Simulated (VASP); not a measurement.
Computed with PBE GGA, VASP's PBE PAW potentials (set 64) (plane waves; VASP).

The input files of a VASP run:

### POSCAR
```
TaAs
1
   -1.7325468064     1.7325468064     5.8754851373
    1.7325468064    -1.7325468064     5.8754851373
    1.7325468064     1.7325468064    -5.8754851373
Ta As
2 2
Direct
  0.7491696330   0.7491696330   1.0000000000
  0.4991696330   0.9991696330   0.5000000000
  0.1668303670   0.1668303670   0.0000000000
  0.9168303670   0.4168303670   0.5000000000
```

KPOINTS:
```
Automatic
0
G
  6 6 6
0 0 0
```

INCAR:
```
SYSTEM = TaAs
PREC = Accurate
ENCUT = 400
EDIFF = 1E-6
NELM = 100
ALGO = Normal
LREAL = .FALSE.
LASPH = .TRUE.
ISMEAR = 0
SIGMA = 0.05
GGA = PE
LMAXMIX = 6
LWAVE = .TRUE.
LCHARG = .FALSE.
```

POTCAR, in this order: Ta_pv As (PBE.64 set). Program: vasp_std.

The run wrote:

OSZICAR:
```
       N       E                     dE             d eps       ncg     rms          rms(c)
DAV:   1     0.212538195854E+03    0.21254E+03   -0.14822E+04  1208   0.127E+03
DAV:   2    -0.270078001239E+02   -0.23955E+03   -0.23185E+03  1416   0.353E+02
DAV:   3    -0.367383959866E+02   -0.97306E+01   -0.95043E+01  1524   0.627E+01
DAV:   4    -0.369322680893E+02   -0.19387E+00   -0.19225E+00  1484   0.785E+00
DAV:   5    -0.369367425255E+02   -0.44744E-02   -0.44700E-02  1544   0.998E-01    0.206E+01
DAV:   6    -0.351945491741E+02    0.17422E+01   -0.64075E+00  1496   0.155E+01    0.873E+00
DAV:   7    -0.351068240691E+02    0.87725E-01   -0.55442E-01  1656   0.485E+00    0.257E+00
DAV:   8    -0.350915476723E+02    0.15276E-01   -0.56853E-02  1544   0.115E+00    0.290E-01
DAV:   9    -0.350913531695E+02    0.19450E-03   -0.51723E-03  1560   0.394E-01    0.119E-01
DAV:  10    -0.350913278905E+02    0.25279E-04   -0.59374E-04  1532   0.199E-01    0.144E-02
DAV:  11    -0.350913272930E+02    0.59753E-06   -0.31586E-05  1648   0.346E-02    0.107E-02
DAV:  12    -0.350913231403E+02    0.41527E-05   -0.12590E-05  1580   0.250E-02    0.156E-03
DAV:  13    -0.350913231446E+02   -0.43151E-08   -0.39880E-07   936   0.442E-03
   1 F= -.35091323E+02 E0= -.35090974E+02  d E =-.699087E-03
```

**OUTCAR**
```
------------------------ aborting loop because EDIFF is reached ----------------------------------------
  FORCE on cell =-STRESS in cart. coord.  units (eV):
  Direction    XX          YY          ZZ          XY          YZ          ZX
  --------------------------------------------------------------------------------------
  Total       -0.0507552     -0.0507552      0.2260299      0.0000000      0.0000000      0.0000000
  in kB       -1.1527032     -1.1527032      5.1333724      0.0000000      0.0000000      0.0000000
  external PRESSURE =       0.9426553 kB  Pullay stress =       0.0000000 kB
  volume of cell :       70.55
      direct lattice vectors                 reciprocal lattice vectors
    -1.732546806  1.732546806  5.875485137     0.000000000  0.288592492  0.085099356
     1.732546806 -1.732546806  5.875485137     0.288592492  0.000000000  0.085099356
     1.732546806  1.732546806 -5.875485137     0.288592492  0.288592492  0.000000000
 POSITION                                       TOTAL-FORCE (eV/Angst)
 -----------------------------------------------------------------------------------
      0.00000      0.00000      8.80347        -0.000000      0.000000     -0.025534
      1.73255      0.00000      5.86573         0.000000     -0.000000     -0.025534
      0.00000      0.00000      1.96042        -0.000000     -0.000000      0.025534
     -0.00000      1.73255      4.89816         0.000000      0.000000      0.025534
 -----------------------------------------------------------------------------------
    total drift:                                0.000000      0.000000     -0.000363
  FREE ENERGIE OF THE ION-ELECTRON SYSTEM (eV)
  ---------------------------------------------------
  free  energy   TOTEN  =       -35.0913231446 eV

  energy  without entropy=      -35.0906240580  energy(sigma->0) =      -35.09097360
```
(Selected blocks of OUTCAR.)

File OUTCAR:
```
 val. band max:        6.7614859807   @ k =  -0.1667   0.5000   0.1667

 cond. band min:       6.8665063295   @ k =  -0.1667   0.3333   0.1667


 Fermi energy:         6.8140745410

 k-point     1 :       0.0000    0.0000    0.0000
  band No.  band energies     occupation
      1     -28.1724      2.00000
      2     -28.1435      2.00000
      3     -28.1435      2.00000
      4     -27.9985      2.00000
      5     -27.9985      2.00000
      6     -27.9461      2.00000
      7      -7.0638      2.00000
      8      -4.5842      2.00000
      9      -0.0549      2.00000
     10       3.7785      2.00000
     11       4.3838      2.00000
     12       4.3838      2.00000
     13       4.5387      2.00000
     14       4.9455      2.00000
     15       5.2155      2.00000
     16       5.2155      2.00000
     17       7.7134      0.00000
     18       8.3727      0.00000
     19       9.1451      0.00000
     20       9.8628      0.00000

 k-point     2 :       0.1667    0.0000   -0.0000
  band No.  band energies     occupation
      1     -28.1882      2.00000
      2     -28.1513      2.00000
      3     -28.1401      2.00000
      4     -28.0336      2.00000
      5     -27.9943      2.00000
      6     -27.9511      2.00000
      7      -6.6772      2.00000
      8      -4.5149      2.00000
      9       0.2284      2.00000
     10       2.9877      2.00000
     11       3.3334      2.00000
     12       4.1387      2.00000
     13       4.7257      2.00000
     14       4.9648      2.00000
     15       5.0542      2.00000
     16       5.7458      2.00000
     17       7.3680      0.00000
     18       7.9899      0.00000
     19       8.6525      0.00000
     20       9.3189      0.00000

 k-point     3 :       0.3333   -0.0000    0.0000
  band No.  band energies     occupation
      1     -28.2627      2.00000
      2     -28.1331      2.00000
      3     -28.1298      2.00000
      4     -28.0883      2.00000
      5     -27.9860      2.00000
...
```

Unless said otherwise, spin-orbit coupling is left out, though it shifts the bands of the heavy elements here.

The structure was generated: TaAs was put into the NbAs type (I4_1md), which is also its known phase. It was relaxed first. The k-mesh is coarse (spacing up to 0.43 per Å, 2π included), so the numbers may not be converged in it. The gap between the printed band edges is an artefact of this mesh: TaAs is a semimetal, and its bands cross between the mesh points.
